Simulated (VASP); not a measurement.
Method: PBE GGA, VASP's PBE PAW potentials (set 64) (plane waves; VASP 6.6.1).

The input files of a VASP run:

INCAR:
```
ALGO=Fast
EDIFF=1E-5
EDIFFG=-0.03
ENCUT=400
GGA=PE
IBRION=2
ISIF=2
ISMEAR=0
ISPIN=2
ISYM=0
LASPH=.TRUE.
LCHARG=.FALSE.
LMAXMIX=4
LORBIT=10
LREAL=Auto
LWAVE=.TRUE.
MAGMOM=63*0.0317
NELECT=252.0
NELM=100
NELMIN=4
NSW=60
NUPDOWN=2
PREC=Normal
SIGMA=0.05
SYSTEM=Ga32P31
```

### KPOINTS
```
K-points
0
Gamma
  1 1 1
```

**POSCAR**
```
Ga32P31
1.0
 11.0671092084   0.0000000000   0.0000000000
  0.0000000000  11.0671092084   0.0000000000
  0.0000000000   0.0000000000  11.0671092084
Ga P
32 31
Cartesian
  5.5335546042   0.0000000000   0.0000000000
  8.3003319063   2.7667773021   0.0000000000
  8.3003319063   0.0000000000   2.7667773021
  0.0000000000   0.0000000000   0.0000000000
  2.7667773021   2.7667773021   0.0000000000
  5.5335546042   5.5335546042   0.0000000000
  8.3003319063   8.3003319063   0.0000000000
  2.7667773021   0.0000000000   2.7667773021
  5.5541062260   2.8167010317   2.7806554570
  8.2514263507   5.4969556740   2.7815297587
  5.5335546042   0.0000000000   5.5335546042
  8.3505544479   2.7261720784   5.5636792755
  8.3003319063   0.0000000000   8.3003319063
  0.0000000000   5.5335546042   0.0000000000
  2.7667773021   8.3003319063   0.0000000000
  0.0000000000   2.7667773021   2.7667773021
  2.7667773021   5.5335546042   2.7667773021
  5.5335546042   8.3003319063   2.7667773021
  0.0000000000   0.0000000000   5.5335546042
  2.7667773021   2.7667773021   5.5335546042
  5.5695559105   5.4838632839   5.4954394801
  8.3003319063   8.3003319063   5.5335546042
  2.7667773021   0.0000000000   8.3003319063
  5.5335546042   2.7667773021   8.3003319063
  8.3003319063   5.5335546042   8.3003319063
  0.0000000000   8.3003319063   2.7667773021
  0.0000000000   5.5335546042   5.5335546042
  2.7667773021   8.3003319063   5.5335546042
  0.0000000000   2.7667773021   8.3003319063
  2.7667773021   5.5335546042   8.3003319063
  5.5335546042   8.3003319063   8.3003319063
  0.0000000000   8.3003319063   8.3003319063
  6.9169432552   1.3833886510   1.3833886510
  9.6837205574   4.1501659532   1.3833886510
  9.6837205574   1.3833886510   4.1501659532
  1.3833886510   1.3833886510   1.3833886510
  4.1501659532   4.1501659532   1.3833886510
  6.9169432552   6.9169432552   1.3833886510
  9.6837205574   9.6837205574   1.3833886510
  4.1501659532   1.3833886510   4.1501659532
  9.6837205574   6.9169432552   4.1501659532
  6.9169432552   1.3833886510   6.9169432552
  9.6837205574   4.1501659532   6.9169432552
  9.6837205574   1.3833886510   9.6837205574
  1.3833886510   6.9169432552   1.3833886510
  4.1501659532   9.6837205574   1.3833886510
  1.3833886510   4.1501659532   4.1501659532
  4.1501659532   6.9169432552   4.1501659532
  6.9169432552   9.6837205574   4.1501659532
  1.3833886510   1.3833886510   6.9169432552
  4.1501659532   4.1501659532   6.9169432552
  6.9169432552   6.9169432552   6.9169432552
  9.6837205574   9.6837205574   6.9169432552
  4.1501659532   1.3833886510   9.6837205574
  6.9169432552   4.1501659532   9.6837205574
  9.6837205574   6.9169432552   9.6837205574
  1.3833886510   9.6837205574   4.1501659532
  1.3833886510   6.9169432552   6.9169432552
  4.1501659532   9.6837205574   6.9169432552
  1.3833886510   4.1501659532   9.6837205574
  4.1501659532   6.9169432552   9.6837205574
  6.9169432552   9.6837205574   9.6837205574
  1.3833886510   9.6837205574   9.6837205574
```

POTCAR, in this order: Ga P (PBE.64 set). Program: vasp_gam.

The cell is charged, with a uniform compensating background. The supercell is sampled at Γ alone, which is coarse: total energies, pressure and levels can be off, energies of defects by several tenths of an eV.

NUPDOWN holds the cell in a triplet state; a singlet could lie lower in energy.

Estimate the energy per atom (σ→0) of this triplet after relaxation at fixed cell.

```yaml
energy per atom (σ→0): -4.357 eV/atom
```

### OSZICAR
```
...
  38 F= -.27446284E+03 E0= -.27446284E+03  d E =-.104328E-02  mag=     2.0000
       N       E                     dE             d eps       ncg     rms          rms(c)
DAV:   1    -0.274463082039E+03   -0.24096E-03   -0.67429E-02   636   0.477E-01    0.135E-01
RMM:   2    -0.274463407330E+03   -0.32529E-03   -0.38118E-03   636   0.138E-01    0.364E-02
RMM:   3    -0.274463491291E+03   -0.83962E-04   -0.84225E-04   679   0.625E-02    0.386E-02
RMM:   4    -0.274463493190E+03   -0.18986E-05   -0.10140E-04   630   0.245E-02    0.286E-02
RMM:   5    -0.274463491187E+03    0.20029E-05   -0.52973E-05   564   0.140E-02
  39 F= -.27446349E+03 E0= -.27446349E+03  d E =-.649648E-03  mag=     2.0000
```

The cell is a supercell with a defect, built from GaP (zinc blende): vac_P, charge -1.
